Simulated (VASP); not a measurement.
# YVO4 (I4_1/amd) in VASP: single point with PBEsol

Aim: the single point of YVO4 with PBEsol.

Everything below comes from runs of VASP 6.6.1. Logs are shortened: lines on timing, memory, paths and dates and some standing lists are left out, and cuts for length are marked.

## 1. The structure

The structure is tetragonal, space group I4_1/amd (No. 141). The conventional cell has a = 7.135 Å, b = 7.135 Å, c = 6.375 Å, α = 90.00°, β = 90.00°, γ = 90.00°. Around Y (site symmetry -4m2) lie 8 O at 2.29 to 2.52 Å. Around V (site symmetry -4m2) lie 4 O at 1.71 Å. O (site symmetry m) has 1 V at 1.71 Å as nearest neighbours.

The cell was built by a generator and needn't be a form met in nature.

## 2. Single point, PBEsol

Input file INCAR:

```
SYSTEM = YVO4
  PREC = Accurate
  ENCUT = 520
  EDIFF = 1E-7
  ISMEAR = -1
  SIGMA = 0.1
  LREAL = .False.
  LASPH = .True.
  NELM = 100
  ALGO = Fast
  ISIF = 2
  LWAVE = .False.
  LCHARG = .False.
  GGA = PS
  NBANDS = 60
```

Input file KPOINTS:

```
Automatic mesh
0
Gamma
  6 6 6
  0 0 0
```

Input file POSCAR:

```
YVO4
1.0
   -3.5674122500      3.5674122500      3.1875004300
    3.5674122500     -3.5674122500      3.1875004300
    3.5674122500      3.5674122500     -3.1875004300
Y V O
2 2 8
Direct
    0.8750000000      0.1250000000      0.7500000000
    0.1250000000      0.8750000000      0.2500000000
    0.6250000000      0.3750000000      0.2500000000
    0.3750000000      0.6250000000      0.7500000000
    0.6467000000      0.2088000000      0.4379000000
    0.2088000000      0.2709000000      0.5621000000
    0.2709000000      0.2088000000      0.0621000000
    0.2088000000      0.6467000000      0.9379000000
    0.3533000000      0.7912000000      0.5621000000
    0.7912000000      0.3533000000      0.0621000000
    0.7291000000      0.7912000000      0.9379000000
    0.7912000000      0.7291000000      0.4379000000
```

Potentials or basis: VASP PAW PBE potentials, release 64 (Y_sv, V_sv, O).

Command:

```console
cat potpaw_PBE.64/Y_sv/POTCAR potpaw_PBE.64/V_sv/POTCAR potpaw_PBE.64/O/POTCAR > POTCAR
mpirun -np 1 vasp_std > vasp.out
```

OUTCAR:

```text
SYSTEM = YVO4
   PREC = Accurate
   ENCUT = 520
   EDIFF = 1E-7
   ISMEAR = -1
   LREAL = .False.
   LASPH = .True.
   NELM = 100
   ISIF = 2
   GGA = PS

 ion  position               nearest neighbor table
   1  0.875  0.125  0.750-   5 2.29  10 2.29   7 2.29  12 2.29  11 2.52   6 2.52   8 2.52   9 2.52
                             4 3.19   4 3.19   2 3.91   2 3.91   2 3.91   2 3.91
   2  0.125  0.875  0.250-   8 2.29   9 2.29   6 2.29  11 2.29   7 2.52  12 2.52   5 2.52  10 2.52
                             3 3.19   3 3.19   1 3.91   1 3.91   1 3.91   1 3.91
   3  0.625  0.375  0.250-   7 1.71  12 1.71  10 1.71   5 1.71   2 3.19   2 3.19
   4  0.375  0.625  0.750-   6 1.71  11 1.71   9 1.71   8 1.71   1 3.19   1 3.19
   5  0.647  0.209  0.438-   3 1.71   1 2.29   2 2.52
   6  0.209  0.271  0.562-   4 1.71   2 2.29   1 2.52
   7  0.271  0.209  0.062-   3 1.71   1 2.29   2 2.52
   8  0.209  0.647  0.938-   4 1.71   2 2.29   1 2.52
   9  0.353  0.791  0.562-   4 1.71   2 2.29   1 2.52
  10  0.791  0.353  0.062-   3 1.71   1 2.29   2 2.52
  11  0.729  0.791  0.938-   4 1.71   2 2.29   1 2.52
  12  0.791  0.729  0.438-   3 1.71   1 2.29   2 2.52

  LATTYP: Found a body centered tetragonal cell.
 ALAT       =     7.1348245000
 C/A-ratio  =     0.8935049292

  Lattice vectors:

 A1 = (  -3.5674122500,   3.5674122500,   3.1875004300)
 A2 = (   3.5674122500,  -3.5674122500,   3.1875004300)
 A3 = (   3.5674122500,   3.5674122500,  -3.1875004300)

Analysis of symmetry for initial positions (statically):
=====================================================================
 Subroutine PRICEL returns:
 Original cell was already a primitive cell.

 Routine SETGRP: Setting up the symmetry group for a
 body centered tetragonal supercell.

 Subroutine GETGRP returns: Found 16 space group operations
 (whereof  4 operations were pure point group operations)
 out of a pool of 16 trial point group operations.

The static configuration has the point symmetry C_2h.
 The point group associated with its full space group is D_4h.

Analysis of symmetry for dynamics (positions and initial velocities):
=====================================================================
 Subroutine PRICEL returns:
 Original cell was already a primitive cell.

 Routine SETGRP: Setting up the symmetry group for a
 body centered tetragonal supercell.

 Subroutine GETGRP returns: Found 16 space group operations
 (whereof  4 operations were pure point group operations)
 out of a pool of 16 trial point group operations.

The dynamic configuration has the point symmetry C_2h.
 The point group associated with its full space group is D_4h.

 Subroutine INISYM returns: Found 16 space group operations
 (whereof  4 operations are pure point group operations),
 and found     1 'primitive' translations

----------------------------------------------------------------------------------------

                                     Primitive cell

  volume of cell :     162.2620

  direct lattice vectors                    reciprocal lattice vectors
    -3.567412250  3.567412250  3.187500430     0.000000000  0.140157617  0.156862724
     3.567412250 -3.567412250  3.187500430     0.140157617  0.000000000  0.156862724
     3.567412250  3.567412250 -3.187500430     0.140157617  0.140157617  0.000000000

  length of vectors
     5.967664477  5.967664477  5.967664477     0.210357010  0.210357010  0.198212803

  position of ions in fractional coordinates (direct lattice)
     0.875000000  0.125000000  0.750000000
     0.125000000  0.875000000  0.250000000
     0.625000000  0.375000000  0.250000000
     0.375000000  0.625000000  0.750000000
     0.646700000  0.208800000  0.437900000
     0.208800000  0.270900000  0.562100000
     0.270900000  0.208800000  0.062100000
     0.208800000  0.646700000  0.937900000
     0.353300000  0.791200000  0.562100000
     0.791200000  0.353300000  0.062100000
     0.729100000  0.791200000  0.937900000
     0.791200000  0.729100000  0.437900000

  ion indices of the primitive-cell ions
   primitive index   ion index
                 1           1
                 2           2
                 3           3
                 4           4
                 5           5
                 6           6
                 7           7
                 8           8
                 9           9
                10          10
                11          11
                12          12

----------------------------------------------------------------------------------------

 KPOINTS: Automatic mesh

Automatic generation of k-mesh.
 Grid dimensions read from file:
 generate k-points for:    6    6    6

 Generating k-lattice:

  Cartesian coordinates                     Fractional coordinates (reciprocal lattice)
     0.000000000  0.023359603  0.026143787     0.166666667  0.000000000  0.000000000
     0.023359603  0.000000000  0.026143787     0.000000000  0.166666667  0.000000000
     0.023359603  0.023359603  0.000000000     0.000000000  0.000000000  0.166666667

  Length of vectors
     0.035059502  0.035059502  0.033035467

  Shift w.r.t. Gamma in fractional coordinates (k-lattice)
     0.000000000  0.000000000  0.000000000

 Subroutine IBZKPT returns following result:
 ===========================================

 Found     30 irreducible k-points:

 Following reciprocal coordinates:
            Coordinates               Weight
  0.000000  0.000000  0.000000      1.000000
  0.166667  0.000000 -0.000000      8.000000
  0.333333  0.000000 -0.000000      8.000000
  0.500000  0.000000 -0.000000      4.000000
  0.166667  0.166667 -0.000000      8.000000
  0.333333  0.166667 -0.000000     16.000000
[... 16 lines left out ...]
 -0.333333 -0.333333  0.166667      8.000000
 -0.166667 -0.333333  0.166667      8.000000
 [... further k-points ...]
   k-points           NKPTS =     30   k-points in BZ     NKDIM =     30   number of bands    NBANDS=     60
   number of dos      NEDOS =    301   number of ions     NIONS =     12
   total plane-waves  NPLWV = 110592
   dimension x,y,z NGX =    48 NGY =   48 NGZ =   48
   dimension x,y,z NGXF=    96 NGYF=   96 NGZF=   96
   ions per type =               2   2   8
   NGX,Y,Z   is equivalent  to a cutoff of  13.37, 13.37, 13.37 a.u.
   NGXF,Y,Z  is equivalent  to a cutoff of  26.74, 26.74, 26.74 a.u.
 SYSTEM =  YVO4
   PREC   = accura    normal or accurate (medium, high low for compatibility)
   ISTART =      0    job   : 0-new  1-cont  2-samecut
   ICHARG =      2    charge: 1-file 2-atom 10-const
   ISPIN  =      1    spin polarized calculation?
   LNONCOLLINEAR =      F non collinear calculations
   LSORBIT =      F    spin-orbit coupling
   LASPH  =      T    aspherical Exc in radial PAW
   ENCUT  =  520.0 eV  38.22 Ry    6.18 a.u.  11.10 11.10 11.10*2*pi/ulx,y,z
   NELM   =    100;   NELMIN=  2; NELMDL= -5     # of ELM steps
   EDIFF  = 0.1E-06   stopping-criterion for ELM
   LREAL  =      F    real-space projection
   EDIFFG = 0.1E-05   stopping-criterion for IOM
   NSW    =      0    number of steps for IOM
   IBRION =     -1    ionic relax: 0-MD 1-quasi-New 2-CG
   NFREE  =      0    steps in history (QN), initial steepest desc. (CG)
   ISIF   =      2    stress and relaxation
   ISYM   =      2    0-nonsym 1-usesym 2-fastsym
   POTIM  = 0.5000    time-step for ionic-motion
   TEBEG  =    0.0;   TEEND  =   0.0 temperature during run
   PSTRESS=    0.0 pullay stress
   NELECT =      96.0000    total number of electrons
   NUPDOWN=      -1.0000    fix difference up-down
   EMIN   =  10.00;   EMAX   =-10.00  energy-range for DOS
   EFERMI =   0.00;   METHOD = LEGACY
   ISMEAR =    -1;   SIGMA  =   0.10  broadening in eV -4-tet -1-fermi 0-gaus
   EFERMI_NEDOS =   21; number of points for ismear=-14 and -15
   IALGO  =     68    algorithm
   IMIX   =      4    mixing-type and parameters
     AMIX     =   0.40;   BMIX     =  1.00
     AMIX_MAG =   1.60;   BMIX_MAG =  1.00
  volume/ion in A,a.u.               =      13.52        91.25
  Fermi-wavevector in a.u.,A,eV,Ry     =   1.374336  2.597119 25.698681  1.888800
  Thomas-Fermi vector in A             =   2.499772
   LORBIT       =      0    0 simple, 1 ext, 2 COOP (PROOUT), +10 PAW based schemes
   GGA     = PS    functional components
   LHFCALC =     F    Hartree Fock is set to
   AEXX    =    0.0000 exact exchange contribution
   IVDW    =     0    specifies the selected vdW correction
   LEPSILON=     F    determine dielectric tensor
   LRPA    =     F    only Hartree local field effects (RPA)
 non-spin polarized calculation
 RMM-DIIS sequential band-by-band and
  energy-cutoff  :      520.00
  volume of cell :      162.26
 maximum number of plane-waves:      4396
 NGX is ok and might be reduce to    48
   NGX = 23   NGY = 23   NGZ = 23

 number of electron      95.9999981 magnetization

 Free energy of the ion-electron system (eV)
  ---------------------------------------------------
  ext. energy  EPLUGINS =         0.00000000
  ---------------------------------------------------
  free energy    TOTEN  =      -111.39411172 eV

  energy without entropy =     -111.39411144  energy(sigma->0) =     -111.39411158

 E-fermi :   2.7579     XC(G=0): -10.3847

 val. band max:        1.2283548095   @ k =   0.0000   0.0000   0.0000
 cond. band min:       4.0736465097   @ k =   0.0000   0.0000   0.0000
 fundamental gap:      2.8452917002
 Fermi energy:         2.7578873992

 k-point     1 :       0.0000    0.0000    0.0000
  band No.  band energies     occupation
      1     -62.1468      2.00000
      2     -62.1462      2.00000
      3     -38.6824      2.00000
      4     -38.6607      2.00000
      5     -36.3451      2.00000
      6     -36.3450      2.00000
[... 1501 lines left out ...]
     59       8.2746      0.00000
     60       8.6311      0.00000

 [... further k-points ...]

------------------------ aborting loop because EDIFF is reached ----------------------------------------

  FORCE on cell =-STRESS in cart. coord.  units (eV):
  Direction    XX          YY          ZZ          XY          YZ          ZX
  --------------------------------------------------------------------------------------
  -------------------------------------------------------------------------------------
  Total       -2.7826712     -2.7826712     -4.2763313     -0.0000000      0.0000000      0.0000000
  in kB      -27.4761347    -27.4761347    -42.2245553     -0.0000000      0.0000000      0.0000000
  external PRESSURE =     -32.3922749 kB  Pullay stress =       0.0000000 kB

 VOLUME and BASIS-vectors are now :
 -----------------------------------------------------------------------------
  energy-cutoff  :      520.00
  volume of cell :      162.26
      direct lattice vectors                 reciprocal lattice vectors
    -3.567412250  3.567412250  3.187500430     0.000000000  0.140157617  0.156862724
     3.567412250 -3.567412250  3.187500430     0.140157617  0.000000000  0.156862724
     3.567412250  3.567412250 -3.187500430     0.140157617  0.140157617  0.000000000

 POSITION                                       TOTAL-FORCE (eV/Angst)
 -----------------------------------------------------------------------------------
      0.00000      5.35112      0.79688        -0.000000      0.000000      0.000000
      3.56741     -1.78371      2.39063        -0.000000      0.000000      0.000000
      0.00000      1.78371      2.39063        -0.000000      0.000000     -0.000000
      3.56741      1.78371      0.79688        -0.000000      0.000000      0.000000
     -0.00000      3.12434      1.33110         0.000000      0.038576     -0.477305
      2.22678      1.78371     -0.26265        -0.038576      0.000000     -0.477305
      0.00000      0.44307      1.33110         0.000000     -0.038576     -0.477305
      4.90805      1.78371     -0.26265         0.038576      0.000000     -0.477305
      3.56741      0.44307      1.85640        -0.000000     -0.038576      0.477305
     -1.34063      1.78371      3.45015        -0.038576     -0.000000      0.477305
      3.56741      3.12434      1.85640        -0.000000      0.038576      0.477305
      1.34063      1.78371      3.45015         0.038576     -0.000000      0.477305
 -----------------------------------------------------------------------------------
    total drift:                                0.000000      0.000000     -0.000000

  FREE ENERGIE OF THE ION-ELECTRON SYSTEM (eV)
  ---------------------------------------------------
  free  energy   TOTEN  =      -111.3941117246 eV

  energy  without entropy=     -111.3941114423  energy(sigma->0) =     -111.39411158
```

Run time: 13 min. Hardware: 1 thread of Intel Xeon Platinum 8259CL at 2.50GHz (Skylake/Cascade Lake), shared host; peak memory 0.48 GiB.

What came out:

* Free energy: -111.3941 eV
* Pressure: -3.2 GPa
* Largest force: 0.479 eV/Å
* Band gap on the k mesh: 2.85 eV, direct

Forces in eV/Å, atoms in the order of the input:
```
Y    0.000  0.000  0.000
Y    0.000  0.000  0.000
V    0.000  0.000  0.000
V    0.000  0.000  0.000
O    0.000  0.039 -0.477
O   -0.039  0.000 -0.477
O    0.000 -0.039 -0.477
O    0.039  0.000 -0.477
O    0.000 -0.039  0.477
O   -0.039  0.000  0.477
O    0.000  0.039  0.477
O    0.039  0.000  0.477
```

Caveat: the PAW data sets were made with another functional, which shifts forces and pressure a little.
